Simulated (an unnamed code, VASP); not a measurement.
# Cross-check of CdSe between VASP and the unnamed code

Wanted: the spread between two codes on one cell, functional and k mesh. Of the first pair: The structure shown is the start of the unnamed-code relaxation below; VASP solves that cell, so the two are compared at the walk's first step.

Method: plane waves, with VASP 6.6.1 beside it; r2SCAN, in the unnamed code.

### Step 1. Starting point

The structure is hexagonal, space group P6_3mc (No. 186). The conventional cell has a = 4.200 Å, b = 4.200 Å, c = 7.387 Å, α = 90.00°, β = 90.00°, γ = 120.00°. Nearest to Cd lie 4 Se at 2.59 to 2.78 Å. Nearest to Se lie 4 Cd at 2.59 to 2.78 Å. Farther neighbours and most contacts between anions are not listed.

### Step 2. The unnamed code: relaxation, r2SCAN

The unnamed code runs on its default PAW (the set named soft_2) files.

The two programs are compared at the cell with which this relaxation starts, whose forces are those of its first step.

Input file input.yaml:

```yaml
crystal:
  lattice:
    - [4.2, 0.0, 0.0]
    - [-2.1, 3.6373066959, 0.0]
    - [0.0, 0.0, 7.3872232346]
  atoms:
    - { symbol: Cd, position: [0.3333333333, 0.6666666667, 0.0] }
    - { symbol: Se, position: [0.3333333333, 0.6666666667, 0.377] }
    - { symbol: Cd, position: [0.6666666667, 0.3333333333, 0.5] }
    - { symbol: Se, position: [0.6666666667, 0.3333333333, 0.877] }
kpoints:
  mp_grid: { grid: [6, 6, 4] }
scf:
  occupations: { method: fixed }
  max_iter: 120
hamiltonian:
  xc: r2scan
output: {}
relax:
  f_tol: 0.01
  max_steps: 40
  cell: { fix: [a, b, angles] }
```

Run with:

```console
$ dft run input.yaml --threads 4 --pin off --max-ram 16384MiB --backend cpu --events-out ev --progress --plain --runs-dir out
```

Numbers of over 12 decimals in the logs are rounded to 6 here.

What it wrote:

```text
Engine: dft, aarch64-unknown-linux-gnu
Pseudopotentials: kind: paw
Pseudopotential: Cd, paw, valence charge 20, recommended cutoff 500 eV (meta_gga), Cd.paw
Pseudopotential: Se, paw, valence charge 16, recommended cutoff 500 eV (meta_gga), Se.paw
Functional definition: r2SCAN
  parameter k0 = 0.174
  parameter k1 = 0.065
  parameter a1 = 4.9479
  exchange = r2scan_x(k0 = k0, k1 = k1, a1 = a1)
  correlation = r2scan_c
Crystal: 4 atoms, lattice volume = 112.852 Å³
Basis set: ecut = 500 eV, 2925 PW (Γ), exchange–correlation on 128×128×216 points (64 copies of the dense FFT grid, shifted against one another)
Bands: 44, of which v1, the nominal top of the filled ones, is band 36 counted from 1 (35 counted from 0)
Symmetry: 12 space group operations
Space group: P63mc (ITA 186), of the structure as read, at distance tolerance 4.8e-5 Å
k-points: 21 of 144 (time reversal used)
Non-local potential: Cd, projectors of the file, l = 0: 3, l = 1: 2, l = 2: 2, l = 3: 1
Non-local potential: Se, projectors of the file, l = 0: 2, l = 1: 2, l = 2: 3, l = 3: 1
PAW form: soft (Blöchl's): semilocal exchange-correlation on the pseudo side does not see the compensation charge
PAW frozen core: Cd, regenerated for the run's functional (the file was generated under x = pbe(κ = 0.804, μ = 0.219515), c = pbe(β = 0.066725))
PAW frozen core: Se, regenerated for the run's functional (the file was generated under x = pbe(κ = 0.804, μ = 0.219515), c = pbe(β = 0.066725))
PAW one-centre angular grid: Cd, 590 points (default); XC on 160 Gauss nodes
PAW one-centre angular grid: Se, 590 points (default); XC on 160 Gauss nodes
Initial density: superposition of atomic densities (neutral atoms: chi_scale 0, normalization atom), corrected by the library's trained network
Initial wavefunctions: pseudopotential atomic-orbital guess
Functional: x = r2scan, c = r2scan; τ floored in thin density (d = 2e-4 eV/Å³)
SCF iter   1: F=—  HF=-27495.515896 eV  |F-HF|=—  |Δ(HF+E_count)|=         —  Δρ=5.32e-3  dr2=2.07e-2  dr2_τ=3.09e-2  ethr=1.77e-3  ⟨swp⟩=4.9  Hψ=2828  notcnv=0  defer=122
preconditioner: auto → Resta (q_TF=auto, 2.531 Å⁻¹)  ε∞=3.7  [insulator: Δε(μ)=1.054 eV  Ē_g=12.852 eV  n_scr=34 (ndim 8)  ℏωp=21.0 eV  f_vac=0.205  ε∞_Penn≈3.7]
SCF iter   2: F=—  HF=-27495.532122 eV  |F-HF|=—  |Δ(HF+E_count)|=   1.62e-2  Δρ=2.95e-3  dr2=5.39e-3  dr2_τ=9.83e-4  ethr=2.87e-5  ⟨swp⟩=2.5  Hψ=1739  notcnv=0  defer=125
SCF iter   3: F=—  HF=-27495.534025 eV  |F-HF|=—  |Δ(HF+E_count)|=   1.90e-3  Δρ=9.16e-4  dr2=7.78e-4  dr2_τ=5.88e-5  ethr=7.48e-6  ⟨swp⟩=2.3  Hψ=1193  notcnv=0  defer=104
automatic band count: iteration 3 solves 43 bands in place of 44: the levels show a gap, and the empty bands left out lie too high to hold charge; the band table lists the bands solved (type scf.n_extra_bands for more)
SCF iter   4: F=—  HF=-27495.534294 eV  |F-HF|=—  |Δ(HF+E_count)|=   2.69e-4  Δρ=1.89e-4  dr2=3.93e-5  dr2_τ=2.57e-6  ethr=1.08e-6  ⟨swp⟩=2.5  Hψ=1495  notcnv=0  defer=104
SCF iter   5: F=—  HF=-27495.534367 eV  |F-HF|=—  |Δ(HF+E_count)|=   7.35e-5  Δρ=6.66e-5  dr2=6.97e-6  dr2_τ=1.58e-7  ethr=5.46e-8  ⟨swp⟩=2.1  Hψ=1354  notcnv=0  defer=43
SCF iter   6: F=—  HF=-27495.534371 eV  |F-HF|=—  |Δ(HF+E_count)|=   3.10e-6  Δρ=1.86e-5  dr2=3.20e-7  dr2_τ=1.22e-8  ethr=9.68e-9  ⟨swp⟩=2.0  Hψ=1239  notcnv=0  defer=54
SCF iter   7: F=-27495.534371 eV  HF=-27495.534371 eV  |F-HF|=1.40e-8  |Δ(HF+E_count)|=   2.00e-7  Δρ=4.34e-6  dr2=1.96e-8  dr2_τ=9.29e-10  ethr=1.39e-10  ⟨swp⟩=4.0  Hψ=3237  notcnv=0
SCF 1 converged in 7 iterations: F = -27495.534371 eV  dr2 = 1.96e-8
  greatest PAW one-centre occupation: 1.001 electrons in one spin orbital (limit 2), on the Cd atom at site 2 (counted from 0), in its partial waves of l = 1
relax step   1: F+E_penalty+E_count = -27495.53437075 eV  Δ(F+E_penalty+E_count) = +0.000e0 eV  max|allowed force component| = 4.809e-1 eV/Å  Δτ_max = 0.0000 Å  P = +1.810 GPa  Ω = 112.852 Å³  fix = [a, b, alpha, beta, gamma]  reactions: a +4.005, b +4.005 GPa  (7 SCF iters, dr2 threshold 1.00e-7 eV, accepted)
[...]
relax step   2: F+E_penalty+E_count = -27495.59433563 eV  Δ(F+E_penalty+E_count) = -5.996e-2 eV  max|allowed force component| = 1.443e-1 eV/Å  Δτ_max = 0.0563 Å  P = +2.909 GPa  Ω = 109.505 Å³  energy of the carried Pulay correction = +8.271e-4 eV  fix = [a, b, alpha, beta, gamma]  reactions: a +3.227, b +3.227 GPa  (7 SCF iters, dr2 threshold 4.00e-7 eV, accepted)
[...]
relax step   3: F+E_penalty+E_count = -27495.60519642 eV  Δ(F+E_penalty+E_count) = -1.086e-2 eV  max|allowed force component| = 4.039e-2 eV/Å  Δτ_max = 0.0025 Å  P = +1.557 GPa  Ω = 111.907 Å³  energy of the carried Pulay correction = +2.309e-4 eV  fix = [a, b, alpha, beta, gamma]  reactions: a +2.677, b +2.677 GPa  (7 SCF iters, dr2 threshold 4.00e-7 eV, accepted)
[...]
relax step   4: F+E_penalty+E_count = -27495.60672071 eV  Δ(F+E_penalty+E_count) = -1.524e-3 eV  max|allowed force component| = 1.271e-3 eV/Å  Δτ_max = 0.0004 Å  P = +1.901 GPa  Ω = 111.253 Å³  energy of the carried Pulay correction = +3.921e-4 eV  fix = [a, b, alpha, beta, gamma]  reactions: a +2.831, b +2.831 GPa  (5 SCF iters, dr2 threshold 4.00e-7 eV, accepted)
[...]
relax step   5: F+E_penalty+E_count = -27495.60636262 eV  Δ(F+E_penalty+E_count) = +3.581e-4 eV  max|allowed force component| = 1.205e-3 eV/Å  Δτ_max = 0.0000 Å  P = +1.897 GPa  Ω = 111.253 Å³  fix = [a, b, alpha, beta, gamma]  reactions: a +2.829, b +2.829 GPa  stress off target by 3.38e-2 GPa on what of the cell is left free  SCF on the basis re-selected at this cell (its energy is not comparable with the rows above)  (6 SCF iters)
basis re-selected at this cell: Δ(F+E_penalty+E_count) = +3.581e-4 eV, ΔP = -0.003 GPa vs the last step (what re-selecting the basis moved, of the pressure what is left beyond the Pulay correction that the steps carried, after the strain that the cell walked since its last selection, with what the two solves' SCF thresholds leave and, on support functions, any second-order correction that the steps lacked; it is no m [...]
SCF converged after 6 iterations
Free energy (F): -27495.606363 eV
Harris-Foulkes:  -27495.606363 eV  (|F-HF|=1.82e-11)
Internal energy: -27495.606363 eV  (E = F + TS)
E sigma→0 (E₀):  -27495.606363 eV
Fermi energy:    7.447880 eV
--- Per-component energies (eV) ---
  E_band       = -1845.649372
  E_kinetic    = 1249.943040
  E_local      = -12707.727920  (includes V_loc(G=0)·N_el)
  E_nonlocal   = -1121.617952
  E_hartree    = 6050.841865
  E_xc         = -534.011484
  E_vxc        = -704.322373  (∫ρ·V_xc dr)
  E_paw        = -12062.420557  (= ΣΔE_a)
  E_vpaw       = -708.659089  (= ΣTr[D̂ρ^β])
  E_aug_tail   = -0.000406  (compensation charges beyond the density's cutoff)
  E_vtau       = 45.051611  (kinetic-family band-sum trace: ∫τ·v_τ [+ j·A + Jᵃ·Aᵃ] dr)
  E_ewald      = -8365.953868
  E_core_change = -4.659082  (= ΣΔE_core)
  E_smearing   = -0.000000  (= −TS)
  E_closure    = 0.000000  (closes the sum)
  Σ components = -27495.606363   (vs F -27495.606363, Δ=0.00e0)
--- Forces (eV/Å), atoms counted from 1 ---
  atom   1  Cd    -0.00000000    -0.00000000     0.00120460
  atom   2  Se     0.00000000    -0.00000000    -0.00120538
  atom   3  Cd     0.00000000     0.00000000     0.00120460
  atom   4  Se     0.00000000     0.00000000    -0.00120538
  max |Σ_I F_I| component: 1.55e-6 eV/Å
--- Stress (GPa, compression-positive) ---
        2.829158       0.000000       0.000000
       -0.000000       2.829158      -0.000000
        0.000000       0.000000       0.033769
  P = ⅓ Tr σ = 1.8974 GPa (18.974 kbar)
--- Relaxed structure (4 steps of the walk, 4 accepted, 1 SCFs on fresh bases) ---
  F+E_penalty+E_count = -27495.60636262 eV   max|allowed force component| = 1.205e-3 eV/Å   (the final SCF, on the basis selected at the relaxed cell)
  cell:  # Å, volume = 111.2525 Å³
    - [4.200000, 0, 0.0]
    - [-2.100000, 3.637307, 0.0]
    - [0.0, 0.0, 7.282504]
  atoms:
    - { symbol: Cd, position: [0.333333, 0.666667, 0.00732902] }
    - { symbol: Se, position: [0.333333, 0.666667, 0.369671] }
    - { symbol: Cd, position: [0.666667, 0.333333, 0.507329] }
    - { symbol: Se, position: [0.666667, 0.333333, 0.869671] }
```

Elapsed: 19 s, on 4 threads of Arm Neoverse V2, shared host; peak memory 0.64 GiB.

### Step 3. VASP: single point, r2SCAN, start cell, pair 1

The same cell, functional and mesh now go to VASP, with its own data sets.

Lines of VASP's logs that name or quote its potential files are left out.

Input file INCAR:

```
SYSTEM = CdSe
  ALGO = Normal
  EDIFF = 1E-6
  ENCUT = 520
  ISIF = 2
  ISMEAR = 0
  LASPH = .True.
  LCHARG = .False.
  LMIXTAU = .True.
  LREAL = .False.
  LWAVE = .False.
  METAGGA = R2SCAN
  NBANDS = 26
  NELM = 100
  PREC = Accurate
  SIGMA = 0.01
```

Input file POSCAR:

```
CdSe
1.0
    4.2000000000      0.0000000000      0.0000000000
   -2.1000000000      3.6373066959      0.0000000000
    0.0000000000      0.0000000000      7.3872232346
Cd Se
2 2
Direct
    0.3333333333      0.6666666667      0.0000000000
    0.6666666667      0.3333333333      0.5000000000
    0.3333333333      0.6666666667      0.3770000000
    0.6666666667      0.3333333333      0.8770000000
```

Input file KPOINTS:

```
k-points
0
Gamma
  6 6 4
  0 0 0
```

Potentials, in the order of the species: Cd and Se (PBE family, release 64).

Run with:

```console
$ mpirun -np 1 vasp_std > vasp.out
```

What it wrote:

```text
[banner, memory and clock lines left out]
POSCAR found type information on POSCAR CdSe
 POSCAR found :  2 types and       4 ions
|                                                                             |
|                                                                             |
|     You enforced a specific xc type in the INCAR file but a different       |
|     [... a line on the potential file left out ...]
|     I HOPE YOU KNOW WHAT YOU ARE DOING!                                     |
|                                                                             |

 LDA part: xc-table for (None), standard interpolation
 POSCAR, INCAR and KPOINTS ok, starting setup
 FFT: planning ... GRIDC
 FFT: planning ... GRID_SOFT
 FFT: planning ... GRID
 WAVECAR not read
 entering main loop
N       E                     dE             d eps       ncg     rms          rms(c)
DAV:   1     0.174008217442E+03    0.17401E+03   -0.17500E+04  1092   0.128E+03
DAV:   2    -0.686883044401E+02   -0.24270E+03   -0.23398E+03  1190   0.312E+02
DAV:   3    -0.813435587333E+02   -0.12655E+02   -0.12581E+02  1286   0.721E+01
DAV:   4    -0.814431022304E+02   -0.99543E-01   -0.99461E-01  1172   0.605E+00
DAV:   5    -0.814437661506E+02   -0.66392E-03   -0.66389E-03  1254   0.468E-01    0.862E+00
DAV:   6    -0.752771351207E+02    0.61666E+01   -0.60088E+00  1256   0.294E+01    0.997E+00
DAV:   7    -0.734079246404E+02    0.18692E+01   -0.57246E-01  1106   0.688E+00    0.736E+00
DAV:   8    -0.733939420896E+02    0.13983E-01   -0.49563E-01  1092   0.616E+00    0.615E-01
DAV:   9    -0.709964891499E+02    0.23975E+01   -0.98050E-01  1092   0.645E+00    0.802E-01
DAV:  10    -0.710969831972E+02   -0.10049E+00   -0.44148E-02  1110   0.160E+00    0.827E-01
DAV:  11    -0.710216894635E+02    0.75294E-01   -0.69670E-03  1182   0.562E-01    0.109E+00
DAV:  12    -0.712756226300E+02   -0.25393E+00   -0.11523E-01  1094   0.172E+00    0.250E-01
DAV:  13    -0.716644141914E+02   -0.38879E+00   -0.18633E-01  1096   0.273E+00    0.371E-01
DAV:  14    -0.716876687068E+02   -0.23255E-01   -0.10619E-02  1258   0.708E-01    0.381E-01
[...]
DAV:  21    -0.716865737736E+02   -0.16586E-03   -0.15491E-04  1204   0.945E-02    0.272E-01
DAV:  22    -0.716865940265E+02   -0.20253E-04   -0.98500E-05  1092   0.828E-02    0.166E-01
DAV:  23    -0.716865748580E+02    0.19169E-04   -0.40134E-05  1096   0.527E-02    0.858E-02
DAV:  24    -0.716865936899E+02   -0.18832E-04   -0.11301E-05  1110   0.260E-02    0.525E-02
DAV:  25    -0.716866146460E+02   -0.20956E-04   -0.15195E-05  1100   0.285E-02    0.302E-02
DAV:  26    -0.716866215380E+02   -0.68920E-05   -0.44688E-06  1118   0.176E-02    0.179E-02
DAV:  27    -0.716866227278E+02   -0.11898E-05   -0.91406E-07   786   0.818E-03    0.108E-02
DAV:  28    -0.716866222286E+02    0.49923E-06   -0.25391E-07   616   0.426E-03
   1 F= -.71686622E+02 E0= -.71686622E+02  d E =-.114348E-27
```

(Continued in part 2 of 2.)

[Lines on the potential files, build, host, timing and source positions are cut from VASP's logs without a mark.]

[Logs are printed without paths, hosts, clocks, repeated set-up lines and the standing remarks that a program may print on its own settings, such as how far it seeks lower states.]

[Hosts, paths, dates, database ids (printed as entryN), source tags and the programs' standing remarks are cut or masked in the printed files.]

[VASP runs that did not converge can be left out without a line of their own.]
